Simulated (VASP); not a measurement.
OSZICAR of a VASP run on TiS2:

OSZICAR:
```
       N       E                     dE             d eps       ncg     rms          rms(c)
DAV:   1    -0.199511287301E+02   -0.19951E+02   -0.18267E-03  1184   0.680E-01    0.165E-03
DAV:   2    -0.199511283983E+02    0.33184E-06   -0.18025E-07   848   0.484E-03    0.815E-04
DAV:   3    -0.199511284970E+02   -0.98792E-07   -0.99247E-08   592   0.268E-03    0.611E-04
DAV:   4    -0.199511286188E+02   -0.12181E-06   -0.58034E-08   592   0.259E-03
   1 F= -.19951129E+02 E0= -.19951213E+02  d E =0.254342E-03
```

Which electronic solver shows in the log?

It is blocked Davidson (ALGO = Normal, or the opening steps of other solvers). The INCAR had ALGO = Normal.

Can the final energy be trusted as converged?

Self-consistency was reached. It stopped with EDIFF = 1E-6, NELM = 100 (PBE GGA, plane waves, VASP's PBE PAW potentials (set 64)).

The cell is a sheet with vacuum, built from TiS2 (1T layered).
